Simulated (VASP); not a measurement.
# NbGa3Pt4 (a cell with a defect) in VASP: notebook

One crystal, NbGa3Pt4 (a cell with a defect), is run at these levels: PBE; tasks: single point.

All numbers are computed with VASP 6.6.1; they aren't measurements. Logs are shortened: lines on timing, memory, paths and dates and some standing lists are left out, and cuts for length are marked.

**1. Starting point**

The cell holds a defect, 8 atoms: a = 5.478 Å, b = 5.415 Å, c = 3.728 Å, α = 88.78°, β = 89.87°, γ = 86.35°.

The cell was built by a generator and needn't be a form met in nature.

**2. Single point, PBE**

INCAR

```
PREC = Accurate
ENCUT = 520
EDIFF = 1E-6
ISMEAR = 0
SIGMA = 0.1
LREAL = F
LASPH = T
NELM = 100
ALGO = Normal
ISIF = 2
LWAVE = F
LCHARG = F
GGA = PE
NBANDS = 56
```

KPOINTS

```
regular mesh
0
Gamma
  3 3 4
```

POSCAR

```
NbGa3Pt4
1.0
    3.9936800000      3.7500690000     -0.0060880000
    3.9500100000     -3.7029300000     -0.0562580000
    0.0306490000     -0.0266230000     -3.7278490000
Ga Pt Nb
3 4 1
Direct
    0.2560123477      0.2610310539      0.5191469160
    0.7697004761      0.7413219097      0.4801020040
    0.0125119756     -0.0016908211      0.0047614454
    0.4967590155      0.9744338965      0.0578100210
    0.9939936577      0.4820048913      0.0329951496
    0.4878793875      0.4941897985      0.0136775016
    0.2153731812      0.8063083429      0.5249572913
    0.7743083956      0.2344418001      0.4717475906
```

Potentials or basis: VASP PAW PBE potentials, release 64 (Ga_d, Pt, Nb_sv).

Run with:

```sh
$ cat potpaw_PBE.64/Ga_d/POTCAR potpaw_PBE.64/Pt/POTCAR potpaw_PBE.64/Nb_sv/POTCAR > POTCAR
$ mpirun -np 1 vasp_std > vasp.out
```

OUTCAR:

```text
PREC = Accurate
   ENCUT = 520
   EDIFF = 1E-6
   ISMEAR = 0
   LREAL = F
   LASPH = T
   NELM = 100
   ISIF = 2
   GGA = PE

 ion  position               nearest neighbor table
   1  0.256  0.261  0.519-   7 2.49   5 2.55   6 2.62   6 2.63   4 2.64   5 2.65   8 2.66   3 2.68
                             4 2.79   3 2.80   8 2.84   7 2.95
   2  0.770  0.741  0.480-   4 2.45   5 2.48   7 2.50   3 2.64   8 2.67   5 2.72   8 2.74   6 2.75
                             3 2.81   6 2.88   4 2.89   7 3.04
   3  0.013  0.998  0.005-   7 2.33   7 2.42   8 2.50   5 2.62   2 2.64   8 2.64   4 2.66   1 2.68
                             1 2.80   5 2.80   2 2.81   4 2.84
   4  0.497  0.974  0.058-   2 2.45   7 2.52   6 2.61   1 2.64   8 2.66   3 2.66   7 2.72   1 2.79
                             6 2.81   3 2.84   2 2.89   8 3.03
   5  0.994  0.482  0.033-   8 2.45   2 2.48   1 2.55   3 2.62   1 2.65   6 2.71   2 2.72   6 2.77
                             3 2.80   8 2.82   7 2.87   7 2.89
   6  0.488  0.494  0.014-   4 2.61   1 2.62   1 2.63   8 2.64   5 2.71   2 2.75   5 2.77   4 2.81
                             7 2.82   2 2.88   8 2.89   7 2.92
   7  0.215  0.806  0.525-   3 2.33   3 2.42   1 2.49   2 2.50   4 2.52   4 2.72   6 2.82   5 2.87
                             5 2.89   6 2.92   1 2.95   2 3.04   8 3.24
   8  0.774  0.234  0.472-   5 2.45   3 2.50   3 2.64   6 2.64   4 2.66   1 2.66   2 2.67   2 2.74
                             5 2.82   1 2.84   6 2.89   4 3.03   7 3.24

  LATTYP: Found a triclinic cell.
 ALAT       =     3.7280700519
 B/A-ratio  =     2.8473664375
 C/A-ratio  =     1.7793032431
 COS(alpha) =     0.0021058363
 COS(beta)  =     0.5638479121
 COS(gamma) =     0.7121095056

  Lattice vectors:

 A1 = (  -0.0306490000,   0.0266230000,   3.7278490000)
 A2 = (  -0.0176280000,   7.5062450000,   7.5058680000)
 A3 = (  -4.0243290000,  -3.7234460000,   3.7339370000)

Analysis of symmetry for initial positions (statically):
=====================================================================
 Subroutine PRICEL returns:
 Original cell was already a primitive cell.

 Routine SETGRP: Setting up the symmetry group for a
 triclinic supercell.

 Subroutine GETGRP returns: Found  1 space group operations
 (whereof  1 operations were pure point group operations)
 out of a pool of  2 trial point group operations.

The static configuration has the point symmetry C_1 .

Analysis of symmetry for dynamics (positions and initial velocities):
=====================================================================
 Subroutine PRICEL returns:
 Original cell was already a primitive cell.

 Routine SETGRP: Setting up the symmetry group for a
 triclinic supercell.

 Subroutine GETGRP returns: Found  1 space group operations
 (whereof  1 operations were pure point group operations)
 out of a pool of  2 trial point group operations.

The dynamic configuration has the point symmetry C_1 .

 Subroutine INISYM returns: Found  1 space group operations
 (whereof  1 operations are pure point group operations),
 and found     1 'primitive' translations

----------------------------------------------------------------------------------------

                                     Primitive cell

  volume of cell :     110.3360

  direct lattice vectors                    reciprocal lattice vectors
     3.993680000  3.750069000 -0.006088000     0.125094817  0.133440689  0.000075497
     3.950010000 -3.702930000 -0.056258000     0.126702514 -0.134930074  0.002005325
     0.030649000 -0.026623000 -3.727849000    -0.002116397  0.001818343 -0.268281595

  length of vectors
     5.478369695  5.414557650  3.728070052     0.182907453  0.185104493  0.268296104

  position of ions in fractional coordinates (direct lattice)
     0.256012348  0.261031054  0.519146916
     0.769700476  0.741321910  0.480102004
     0.012511976  0.998309179  0.004761445
     0.496759015  0.974433897  0.057810021
     0.993993658  0.482004891  0.032995150
     0.487879388  0.494189799  0.013677502
     0.215373181  0.806308343  0.524957291
     0.774308396  0.234441800  0.471747591

  ion indices of the primitive-cell ions
   primitive index   ion index
                 1           1
                 2           2
                 3           3
                 4           4
                 5           5
                 6           6
                 7           7
                 8           8

----------------------------------------------------------------------------------------

 KPOINTS: regular mesh

Automatic generation of k-mesh.
 Grid dimensions read from file:
 generate k-points for:    3    3    4

 Generating k-lattice:

  Cartesian coordinates                     Fractional coordinates (reciprocal lattice)
     0.041698272  0.044480230  0.000025166     0.333333333  0.000000000  0.000000000
     0.042234171 -0.044976691  0.000668442     0.000000000  0.333333333  0.000000000
    -0.000529099  0.000454586 -0.067070399     0.000000000 -0.000000000  0.250000000

  Length of vectors
     0.060969151  0.061701498  0.067074026

  Shift w.r.t. Gamma in fractional coordinates (k-lattice)
     0.000000000  0.000000000  0.000000000

 Subroutine IBZKPT returns following result:
 ===========================================

 Found     19 irreducible k-points:

 Following reciprocal coordinates:
            Coordinates               Weight
  0.000000  0.000000  0.000000      1.000000
  0.333333 -0.000000 -0.000000      2.000000
  0.000000  0.333333  0.000000      2.000000
  0.333333  0.333333  0.000000      2.000000
 -0.333333  0.333333  0.000000      2.000000
 -0.000000  0.000000  0.250000      2.000000
[... 11 lines left out ...]
  0.333333  0.333333  0.500000      2.000000
 -0.333333  0.333333  0.500000      2.000000
   k-points           NKPTS =     19   k-points in BZ     NKDIM =     19   number of bands    NBANDS=     56
   number of dos      NEDOS =    301   number of ions     NIONS =      8
   total plane-waves  NPLWV =  47040
   dimension x,y,z NGX =    42 NGY =   40 NGZ =   28
   dimension x,y,z NGXF=    84 NGYF=   80 NGZF=   56
   ions per type =               3   4   1
   NGX,Y,Z   is equivalent  to a cutoff of  12.75, 12.28, 12.49 a.u.
   NGXF,Y,Z  is equivalent  to a cutoff of  25.49, 24.56, 24.97 a.u.
 SYSTEM =  unknown system
   PREC   = accura    normal or accurate (medium, high low for compatibility)
   ISTART =      0    job   : 0-new  1-cont  2-samecut
   ICHARG =      2    charge: 1-file 2-atom 10-const
   ISPIN  =      1    spin polarized calculation?
   LNONCOLLINEAR =      F non collinear calculations
   LSORBIT =      F    spin-orbit coupling
   LASPH  =      T    aspherical Exc in radial PAW
   ENCUT  =  520.0 eV  38.22 Ry    6.18 a.u.  10.19 10.07  6.93*2*pi/ulx,y,z
   NELM   =    100;   NELMIN=  2; NELMDL= -5     # of ELM steps
   EDIFF  = 0.1E-05   stopping-criterion for ELM
   LREAL  =      F    real-space projection
   EDIFFG = 0.1E-04   stopping-criterion for IOM
   NSW    =      0    number of steps for IOM
   IBRION =     -1    ionic relax: 0-MD 1-quasi-New 2-CG
   NFREE  =      0    steps in history (QN), initial steepest desc. (CG)
   ISIF   =      2    stress and relaxation
   ISYM   =      2    0-nonsym 1-usesym 2-fastsym
   POTIM  = 0.5000    time-step for ionic-motion
   TEBEG  =    0.0;   TEEND  =   0.0 temperature during run
   PSTRESS=    0.0 pullay stress
   NELECT =      92.0000    total number of electrons
   NUPDOWN=      -1.0000    fix difference up-down
   EMIN   =  10.00;   EMAX   =-10.00  energy-range for DOS
   EFERMI =   0.00;   METHOD = LEGACY
   ISMEAR =     0;   SIGMA  =   0.10  broadening in eV -4-tet -1-fermi 0-gaus
   EFERMI_NEDOS =   21; number of points for ismear=-14 and -15
   IALGO  =     38    algorithm
   IMIX   =      4    mixing-type and parameters
     AMIX     =   0.40;   BMIX     =  1.00
     AMIX_MAG =   1.60;   BMIX_MAG =  1.00
  volume/ion in A,a.u.               =      13.79        93.07
  Fermi-wavevector in a.u.,A,eV,Ry     =   1.540866  2.911815 32.303894  2.374269
  Thomas-Fermi vector in A             =   2.646893
   LORBIT       =      0    0 simple, 1 ext, 2 COOP (PROOUT), +10 PAW based schemes
   GGA     = PE    functional components
   LHFCALC =     F    Hartree Fock is set to
   AEXX    =    0.0000 exact exchange contribution
   IVDW    =     0    specifies the selected vdW correction
   LEPSILON=     F    determine dielectric tensor
   LRPA    =     F    only Hartree local field effects (RPA)
 non-spin polarized calculation
 Gauss-broadening in eV      SIGMA  =   0.10
  energy-cutoff  :      520.00
  volume of cell :      110.34
 maximum number of plane-waves:      2987
 NGX is ok and might be reduce to    42
   NGX = 21   NGY = 21   NGZ = 13

 number of electron      92.0000016 magnetization

 Free energy of the ion-electron system (eV)
  ---------------------------------------------------
  ext. energy  EPLUGINS =         0.00000000
  ---------------------------------------------------
  free energy    TOTEN  =       -44.79248674 eV

  energy without entropy =      -44.77652576  energy(sigma->0) =      -44.78450625

 E-fermi :  12.1246     XC(G=0): -13.5037

 val. band max:       12.1221579036   @ k =  -0.3333   0.3333   0.5000
 cond. band min:      12.1649932438   @ k =   0.3333  -0.0000  -0.0000
 fundamental gap:      0.0428353402
 Fermi energy:        12.1245918128

 k-point     1 :       0.0000    0.0000    0.0000
  band No.  band energies     occupation
      1     -43.0748      2.00000
      2     -19.3104      2.00000
      3     -19.2721      2.00000
      4     -19.2368      2.00000
      5      -3.5094      2.00000
      6      -3.4780      2.00000
[... 48 lines left out ...]
     55      18.6480      0.00000
     56      18.8793      0.00000

 k-point     2 :       0.3333   -0.0000   -0.0000
  band No.  band energies     occupation
      1     -43.0748      2.00000
      2     -19.3115      2.00000
      3     -19.2743      2.00000
      4     -19.2367      2.00000
      5      -3.5017      2.00000
      6      -3.4623      2.00000
[... 996 lines left out ...]
  band No.  band energies     occupation
      1     -43.0707      2.00000
      2     -19.3718      2.00000
      3     -19.2757      2.00000
      4     -19.2436      2.00000
      5      -3.4337      2.00000
      6      -3.3785      2.00000
[... 48 lines left out ...]
     55      17.4985      0.00000
     56      17.9851      0.00000

------------------------ aborting loop because EDIFF is reached ----------------------------------------

  FORCE on cell =-STRESS in cart. coord.  units (eV):
  Direction    XX          YY          ZZ          XY          YZ          ZX
  --------------------------------------------------------------------------------------
  -------------------------------------------------------------------------------------
  Total       26.2364294     23.9758952     30.7778087     -0.5758882      0.4294211      3.8959205
  in kB      380.9762811    348.1513146    446.9211456     -8.3624084      6.2355764     56.5722297
  external PRESSURE =     392.0162471 kB  Pullay stress =       0.0000000 kB

 VOLUME and BASIS-vectors are now :
 -----------------------------------------------------------------------------
  energy-cutoff  :      520.00
  volume of cell :      110.34
      direct lattice vectors                 reciprocal lattice vectors
     3.993680000  3.750069000 -0.006088000     0.125094817  0.133440689  0.000075497
     3.950010000 -3.702930000 -0.056258000     0.126702514 -0.134930074  0.002005325
     0.030649000 -0.026623000 -3.727849000    -0.002116397  0.001818343 -0.268281595

 POSITION                                       TOTAL-FORCE (eV/Angst)
 -----------------------------------------------------------------------------------
      2.06942     -0.02034     -1.95154         1.697790      0.196639     -0.443351
      6.01688      0.12858     -1.83614        -1.281902     -0.649607     -1.740950
      3.99345     -3.64987     -0.07399        -0.664132     -0.229179      0.267391
      5.83469     -1.74692     -0.27335         2.534495     -0.135004      2.515417
      5.87463      1.94184     -0.15617         1.710039     -0.234346      2.336348
      3.90091     -0.00073     -0.08176        -0.302723      0.757778      0.947993
      4.06115     -2.19201     -2.00363        -1.980059      1.423871     -0.559071
      4.03285      2.02303     -1.77651        -1.713508     -1.130151     -3.323776
 -----------------------------------------------------------------------------------
    total drift:                               -0.000297      0.000160      0.000727

  FREE ENERGIE OF THE ION-ELECTRON SYSTEM (eV)
  ---------------------------------------------------
  free  energy   TOTEN  =       -44.7924867370 eV

  energy  without entropy=      -44.7765257564  energy(sigma->0) =      -44.78450625
```

Run time: 64 s. Hardware: 1 thread of Intel Xeon 6975P-C (Granite Rapids), shared host; peak memory 0.26 GiB.

Results:

```
Free energy            : -44.7925 eV
Pressure               : 39.2 GPa
Largest force          : 3.907 eV/Å
Band gap on the k mesh : none (metal or under the smearing width)
```

Forces on the atoms (eV/Å):
```
Ga   1.698  0.197 -0.443
Ga  -1.282 -0.650 -1.741
Ga  -0.664 -0.229  0.267
Pt   2.534 -0.135  2.515
Pt   1.710 -0.234  2.336
Pt  -0.303  0.758  0.948
Pt  -1.980  1.424 -0.559
Nb  -1.714 -1.130 -3.324
```

Caveat: the k mesh is coarse (spacing up to 0.42 Å⁻¹), so the values aren't converged; the pressure on the cell as given is tens of GPa. The run has no spin-orbit coupling, so splittings on Pt are missing.

**3. Single point, PBE**

INCAR

```
PREC = Accurate ; ENCUT = 520
EDIFF = 1E-6 ; ISMEAR = 0
SIGMA = 0.1 ; LREAL = F
LASPH = T ; NELM = 80
ALGO = Normal ; ISIF = 2
LWAVE = F ; LCHARG = F
GGA = PE ; NBANDS = 56
```

KPOINTS

```
Automatic mesh
0
Gamma
  3 3 4
```

POSCAR

```
NbGa3Pt4
1.0
    3.9936800000      3.7500690000     -0.0060880000
    3.9500100000     -3.7029300000     -0.0562580000
    0.0306490000     -0.0266230000     -3.7278490000
Ga Pt Nb
3 4 1
Direct
    0.2731702372      0.2710319266      0.5232688410
    0.7595325994      0.7350660982      0.5164086896
    0.0091517242     -0.0056744269     -0.0140629311
    0.5035912803      0.9845380169      0.0451748439
    1.0005139223      0.4887247113      0.0164462660
    0.4892118927      0.4896575409      0.0060382070
    0.2094602535      0.7945362538      0.5318811962
    0.7489110631      0.2308050264      0.5346243907
```

Potentials or basis: VASP PAW PBE potentials, release 64 (Ga_d, Pt, Nb_sv).

Run with:

```sh
$ cat potpaw_PBE.64/Ga_d/POTCAR potpaw_PBE.64/Pt/POTCAR potpaw_PBE.64/Nb_sv/POTCAR > POTCAR
$ mpirun -np 1 vasp_std > vasp.out
```

OUTCAR:

```text
PREC = Accurate
   ENCUT = 520
   EDIFF = 1E-6
   ISMEAR = 0
   LREAL = F
   LASPH = T
   NELM = 80
   ISIF = 2
   GGA = PE

 ion  position               nearest neighbor table
   1  0.273  0.271  0.523-   6 2.51   6 2.57   8 2.60   5 2.62   5 2.62   7 2.62   4 2.65   4 2.72
                             3 2.73   7 2.83   8 2.89
   2  0.760  0.735  0.516-   7 2.51   4 2.56   5 2.58   5 2.62   8 2.68   3 2.70   6 2.73   8 2.73
                             4 2.75   3 2.80   6 2.82   7 3.01
   3  0.009  0.994  0.986-   7 2.27   8 2.49   7 2.51   5 2.68   2 2.70   4 2.72   1 2.73   5 2.74
                             8 2.78   4 2.78   2 2.80
   4  0.504  0.985  0.045-   2 2.56   1 2.65   7 2.66   6 2.69   8 2.69   8 2.70   3 2.72   1 2.72
                             6 2.73   2 2.75   7 2.76   3 2.78
[... 1342 lines left out ...]

 VOLUME and BASIS-vectors are now :
 -----------------------------------------------------------------------------
  energy-cutoff  :      520.00
  volume of cell :      110.34
      direct lattice vectors                 reciprocal lattice vectors
     3.993680000  3.750069000 -0.006088000     0.125094817  0.133440689  0.000075497
     3.950010000 -3.702930000 -0.056258000     0.126702514 -0.134930074  0.002005325
     0.030649000 -0.026623000 -3.727849000    -0.002116397  0.001818343 -0.268281595

 POSITION                                       TOTAL-FORCE (eV/Angst)
 -----------------------------------------------------------------------------------
      2.17757      0.00686     -1.96758        -0.912389     -0.869339      0.365753
      5.95268      0.11265     -1.97107        -1.141409     -0.729209      0.051240
      3.99436     -3.67385     -3.73142         0.113927     -0.707320     -3.118042
      5.90150     -1.75838     -0.22686         0.346229      0.379855      0.513978
      1.93302     -1.80822     -0.08881        -0.588405     -0.029538     -0.665250
      3.88809      0.02125     -0.05303         1.124876      0.017978     -0.593533
      3.99124     -2.17078     -2.02875        -0.080550      1.220676      1.907439
      3.91898      1.93958     -2.01054         1.137721      0.716898      1.538415
 -----------------------------------------------------------------------------------
    total drift:                                0.000544     -0.000829      0.000348

  FREE ENERGIE OF THE ION-ELECTRON SYSTEM (eV)
  ---------------------------------------------------
  free  energy   TOTEN  =       -45.4644032099 eV

  energy  without entropy=      -45.4401520112  energy(sigma->0) =      -45.45227761
```

It took 61 s on 1 thread of Intel Xeon 6975P-C (Granite Rapids), shared host; peak memory 0.26 GiB.

What came out:

* Free energy: -45.4644 eV
* Pressure: 35.7 GPa
* Largest force: 3.199 eV/Å
* Band gap on the k mesh: none (metal or under the smearing width)

Forces in eV/Å, atoms in the order of the input:
```
Ga  -0.912 -0.869  0.366
Ga  -1.141 -0.729  0.051
Ga   0.114 -0.707 -3.118
Pt   0.346  0.380  0.514
Pt  -0.588 -0.030 -0.665
Pt   1.125  0.018 -0.594
Pt  -0.081  1.221  1.907
Nb   1.138  0.717  1.538
```

Stress tensor (GPa, compression positive):
```
31.77  0.60  1.79
 0.60 32.71  0.59
 1.79  0.59 42.61
```

Caveat: the k mesh is coarse (spacing up to 0.42 Å⁻¹), so the values aren't converged; the pressure on the cell as given is tens of GPa.

**4. Single point, PBE**

INCAR

```
ALGO = Normal ; EDIFF = 1E-7
ENCUT = 520 ; GGA = PE
ISIF = 2 ; ISMEAR = 0
LASPH = True ; LCHARG = True
LELF = True ; LREAL = False
LVHAR = True ; LWAVE = False
NBANDS = 56 ; NELM = 100
PREC = Accurate ; SIGMA = 0.1
```

KPOINTS

```
k-points
0
Gamma
  3 3 4
```

POSCAR

```
NbGa3Pt4
1.0
    3.9936800000      3.7500690000     -0.0060880000
    3.9500100000     -3.7029300000     -0.0562580000
    0.0306490000     -0.0266230000     -3.7278490000
Ga Pt Nb
3 4 1
Direct
    0.2744246004      0.2796886384      0.5236726540
    0.7417904929      0.7307334241      0.5491798028
    0.0006666788     -0.0038597239      0.0064748013
    0.5113689309      0.9920643881      0.0357882596
    1.0059078971      0.4925203814      0.0019353845
    0.4925627405      0.4873932491      0.0021477556
    0.2067378852      0.7826391222      0.5273804459
    0.7323770029      0.2283195211      0.5688348668
```

Run with:

```sh
$ cat potpaw_PBE.64/Ga_d/POTCAR potpaw_PBE.64/Pt/POTCAR potpaw_PBE.64/Nb_sv/POTCAR > POTCAR
$ mpirun -np 1 vasp_std > vasp.out
```

It took 76 s on 1 thread of Intel Xeon 6975P-C (Granite Rapids), shared host; peak memory 0.26 GiB.

Results (log left out):

| Property | Result |
| --- | --- |
| Free energy | -44.9390 eV |
| Pressure | 38.8 GPa |
| Largest force | 5.113 eV/Å |
| Band gap on the k mesh | none (metal or under the smearing width) |

Forces on the atoms (eV/Å):
```
Ga  -2.205 -1.219  0.754
Ga  -0.465 -0.495  1.310
Ga   0.599  0.501 -2.069
Pt  -1.675  0.257 -1.123
Pt  -1.372  0.076 -1.877
Pt   1.661 -1.023 -2.154
Pt   0.968 -0.220  1.228
Nb   2.488  2.123  3.930
```

Stress tensor (GPa, compression positive):
```
35.08  0.70  3.86
 0.70 36.48 -0.13
 3.86 -0.13 44.85
```

Levels at points of the mesh, in eV from the Fermi level:
```
           k point  band 42  band 43  band 44  band 45  band 46  band 47  band 48  band 49  band 50  band 51
(0.00, 0.00, 0.00)    -2.11    -1.64    -1.16    -0.70     0.02     0.46     0.82     0.96     1.18     1.43
(0.00, 0.00, 0.50)    -2.61    -2.50    -2.28    -1.78    -0.57    -0.21     0.10     0.67     0.72     2.74
```

Caveat: the k mesh is coarse (spacing up to 0.42 Å⁻¹), so the values aren't converged; the pressure on the cell as given is tens of GPa. Spin-orbit coupling is left out, which matters for the levels of Pt.
